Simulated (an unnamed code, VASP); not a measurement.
# Ge2H (Ge(100) slab, H on both faces): VASP beside the unnamed code, part 2 of 2

One calculation is typed for both programs; each brings its own data sets. How far apart do they land? Of the first pair: The structure shown is the start of the unnamed-code relaxation below; VASP solves that cell, so the two are compared at the walk's first step.

VASP 6.6.1 and the unnamed code.

So far: The starting structure; the unnamed code: relaxation, revPBE; VASP: single point, revPBE, start cell, pair 1.

## Step 3: VASP: single point, revPBE, start cell, pair 1 (continued)

Level of this step: revPBE; plane waves and PAW (Ge_d, H) (VASP).

Numbers of over 12 decimals in the logs are rounded to 6 here.

From OUTCAR (step 3):

```text
  FREE ENERGIE OF THE ION-ELECTRON SYSTEM (eV)
  ---------------------------------------------------
  free  energy   TOTEN  =      -406.6791095842 eV

  energy  without entropy=     -406.6791095826  energy(sigma->0) =     -406.67910958
```

## Step 4: Differences

Known differences besides the potentials themselves: the cutoff is 420 eV in the unnamed code and 410 eV in VASP (PREC = Accurate, projectors in real space); the unnamed code makes its cores anew for this functional, VASP keeps those of its PBE data sets. Total energies have different zeros and are not compared.

Forces on 9 of the 108 atoms, those with the largest forces and the largest differences (eV/Å; atoms numbered as in POSCAR):

```
atom        unnamed x, y, z           VASP x, y, z
 Ge1   0.352, -0.475, 0.900   0.356, -0.469, 0.853
 Ge9   -0.037, 1.393, 0.566   -0.034, 1.377, 0.522
Ge32  -0.446, 1.132, -0.361  -0.444, 1.120, -0.314
Ge41  -0.663, -1.206, 0.949  -0.661, -1.186, 0.901
Ge48   -0.298, 0.952, 0.540   -0.296, 0.937, 0.577
Ge64  -0.063, 0.874, -0.668  -0.062, 0.865, -0.618
 H87   0.005, -0.630, 0.686   0.005, -0.584, 0.654
 H93   0.021, 0.868, -0.888   0.023, 0.816, -0.853
H103   0.016, -0.472, 0.619   0.016, -0.427, 0.586
```

The forces differ by 18 meV/Å r.m.s., which is 5.0 % of the r.m.s. force of 0.363 eV/Å (both taken over all components). Where the cell holds vacuum, a pressure given here is an average over it and none of the material.

## Step 5: unnamed code: relaxation, revPBE

This run makes the geometry at which the two programs are then compared.

The structure compared here is the end of the unnamed-code relaxation.

This is the run of step 2 again, met here at its other cell.

## Step 6: VASP: single point, revPBE, relaxed atoms in a fixed cell, pair 2

The same cell, functional, mesh and smearing now go to VASP, with its own data sets.

INCAR

```
SYSTEM = Ge2H
PREC = Accurate
ENCUT = 410
EDIFF = 1E-06
NELM = 120
ISMEAR = -1
SIGMA = 0.025
LREAL = Auto
ALGO = Normal
GGA = RE
NBANDS = 608
LORBIT = 11
LWAVE = .FALSE.
LCHARG = .FALSE.
ISIF = 2
LASPH = .TRUE.
GGA_COMPAT = .FALSE.
EFERMI = MIDGAP
NCORE = 2
```

POSCAR

```
Ge2H
1.0
   12.0024300000      0.0000000000      0.0000000000
    0.0000000000     12.0024300000      0.0000000000
    0.0000000000      0.0000000000     23.6681900000
Ge H
72 36
Direct
    0.1692100000      0.1267300000      0.2905500000
    0.0022800000      0.1629600000      0.3469200000
    0.0021000000      0.3297200000      0.4083400000
    0.1687100000      0.9938800000      0.4696500000
    0.1686700000      0.1602300000      0.5307000000
    0.0020500000      0.1538600000      0.5916700000
    0.0019000000      0.9868700000      0.6528800000
    0.1686000000      0.0198000000      0.7095400000
    0.1688000000      0.4600800000      0.2905400000
    0.0019200000      0.4963000000      0.3469200000
    0.0020000000      0.6630500000      0.4083600000
    0.1685600000      0.3272000000      0.4696500000
    0.1688600000      0.4935600000      0.5306900000
    0.0022600000      0.4872100000      0.5916600000
    0.0021600000      0.3202000000      0.6528700000
    0.1689200000      0.3531500000      0.7094900000
    0.1691300000      0.7933400000      0.2906200000
    0.0021700000      0.8296400000      0.3469400000
    0.0022500000      0.9964000000      0.4083600000
    0.1685100000      0.6605400000      0.4696500000
    0.1686600000      0.8269000000      0.5307000000
    0.0020500000      0.8205500000      0.5916700000
    0.0023000000      0.6535300000      0.6528600000
    0.1690200000      0.6864400000      0.7095400000
    0.5022600000      0.1919600000      0.2905300000
    0.3358200000      0.1582700000      0.3475600000
    0.3354700000      0.3247400000      0.4088200000
    0.5022300000      0.9886500000      0.4698700000
    0.5020800000      0.1557400000      0.5308500000
    0.3352200000      0.1519200000      0.5917300000
[... 72 atom lines left out ...]
    0.8362300000      0.3057400000      0.7703600000
    0.8341700000      0.4813800000      0.7162800000
    0.8386800000      0.6652700000      0.2839700000
    0.8340500000      0.8407600000      0.2296800000
    0.8344000000      0.8148000000      0.7161500000
    0.8362000000      0.6392500000      0.7703300000
```

KPOINTS

```
Automatic mesh
0
Gamma
1 1 1
0 0 0
```

PAW data sets: Ge_d and H (PBE family, release 64).

Started as:

```
mpirun -np 8 vasp_gam
```

Output:

```text
[banner, memory and clock lines left out]
running    8 mpi-ranks, on    1 nodes
[...]
[... a notice as in an earlier step ...]

 LDA part: xc-table for (Slater+PW92), standard interpolation
 POSCAR, INCAR and KPOINTS ok, starting setup
[...]
entering main loop
       N       E                     dE             d eps       ncg     rms          rms(c)
DAV:   2     0.410017860975E+04   -0.14320E+05   -0.13984E+05  1448   0.895E+02
DAV:   3     0.169622047137E+03   -0.39306E+04   -0.37484E+04  1576   0.270E+02
DAV:   4    -0.385258982572E+03   -0.55488E+03   -0.53759E+03  1456   0.111E+02
DAV:   5    -0.419146922367E+03   -0.33888E+02   -0.33479E+02  1376   0.295E+01    0.287E+01
[...]
DAV:  23    -0.409904827305E+03   -0.80462E-05   -0.37424E-06  1104   0.838E-03    0.706E-04
DAV:  24    -0.409904828956E+03   -0.16509E-05   -0.65456E-07   792   0.461E-03    0.627E-04
DAV:  25    -0.409904829510E+03   -0.55390E-06   -0.32286E-07   784   0.336E-03
   1 F= -.40990483E+03 E0= -.40990483E+03  d E =-.505791E-10
```

OUTCAR, selected parts (step 6):

```text
  FREE ENERGIE OF THE ION-ELECTRON SYSTEM (eV)
  ---------------------------------------------------
  free  energy   TOTEN  =      -409.9048295096 eV

  energy  without entropy=     -409.9048295096  energy(sigma->0) =     -409.90482951
```

## Step 7: Side by side

Both answers:

```
              quantity  unnamed  VASP  difference
gap on the k mesh (eV)   1.248  1.256      -0.007
```

The largest component of a force difference here is 36 meV/Å. A gap on the mesh is an upper bound, since the band edges may lie between its points. Where the cell holds vacuum, a pressure given here is an average over it and none of the material.

## Step 8: Outcome

- r.m.s. force difference (single point, revPBE, start cell, pair 1): 5.0 % of the r.m.s. force
- r.m.s. force difference (single point, revPBE, relaxed atoms in a fixed cell, pair 2): 15 meV/Å

In words: The r.m.s. force difference is 5.0 % of the r.m.s. force (single point, revPBE, start cell, pair 1), beyond the 3 % picked in this series as the mark of a large difference. What causes the difference of the single point, revPBE, start cell, pair 1 pair stays open here. What causes the difference of the single point, revPBE, relaxed atoms in a fixed cell, pair 2 pair stays open here. How closely two codes agree says nothing of how well the functional describes the real material.

[Lines on the potential files, build, host, timing and source positions are cut from VASP's logs without a mark.]

[Logs are printed without paths, hosts, clocks, repeated set-up lines and the standing remarks that a program may print on its own settings, such as how far it seeks lower states.]

[Hosts, paths, dates, database ids (printed as entryN), source tags and the programs' standing remarks are cut or masked in the printed files.]

[VASP runs that did not converge can be left out without a line of their own.]
